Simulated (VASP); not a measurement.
Nb2SiO2:

```
Nb Si O
1.0
     2.42669   -2.42717    0.00000
     2.42669    2.42717    0.00000
    -2.22258    0.00000    5.67569
Nb Si O
2 1 2
Direct
  0.32937 0.32937 0.67705
  0.67063 0.67063 0.32295
  0.00000 0.00000 0.00000
  0.75019 0.24981 0.50000
  0.24981 0.75019 0.50000
```

The cell was built by a generator and needn't be a form met in nature.

| Quantity | Value |
| --- | --- |
| Program | VASP 6.6.1 |
| Task | relaxation of cell and atoms |
| Functional | PBE |
| Potentials or basis | VASP PAW PBE potentials, release 64 (Nb_sv, Si, O) |
| Cutoff | 520 eV |
| k mesh | 4 × 4 × 3 |
| Occupations | gaussian, width 0.15 eV |
| Spin | no spin polarisation |

At the start: pressure 17.7 GPa; volume 13.37 Å³/atom.

Task: How do energy, volume and symmetry change on relaxing?

Result: Over 12 steps the energy falls by 427.3 meV/atom and the volume is 12.80 Å³/atom (-4.3 %); space group I4/mmm (No. 139, to 0.05 Å).

Step by step:
```csv
step,energy change (eV),largest force (eV/Å),pressure (GPa),volume (Å³)
1,0.0000,5.9104,17.70,66.86
2,0.0078,0.8959,-30.34,82.10
3,-1.0553,1.8801,-13.32,73.63
4,-2.0442,0.5812,-6.25,66.50
5,-2.0867,0.6144,-3.47,65.05
6,-2.0873,0.4349,-3.56,65.24
7,-2.0965,0.9162,3.87,63.10
8,-2.1146,0.4099,0.47,64.03
9,-2.1303,0.1193,0.41,63.83
10,-2.1322,0.0963,0.44,63.76
11,-2.1325,0.1206,0.49,63.73
12,-2.1363,0.0578,-0.39,64.02
```

Final structure:
```yaml
crystal:
  lattice:
    - [2.43492, -2.43113, -0.04169]
    - [2.43492, 2.43113, -0.04169]
    - [-2.32180, 0.00000, 5.44686]
  atoms:
    - { symbol: Nb, position: [0.36517, 0.36517, 0.73316] }
    - { symbol: Nb, position: [0.63483, 0.63483, 0.26684] }
    - { symbol: Si, position: [0.00000, 0.00000, 0.00000] }
    - { symbol: O, position: [0.74999, 0.25001, 0.50000] }
    - { symbol: O, position: [0.25001, 0.74999, 0.50000] }
```

Caveat: the k mesh is coarse (spacing up to 0.47 Å⁻¹), so the values aren't converged; the relaxation stopped at a loose force limit of 0.08 eV/Å, so its end isn't a converged minimum.

The PBE cell relaxation behind this (5 atoms in its input) took 4.2 min of wall time on one MPI rank of Intel Xeon Platinum 8259CL (Skylake/Cascade Lake). The command was `mpirun -np 1 vasp_std > vasp.out`. The host was shared with other jobs, which can slow a run.
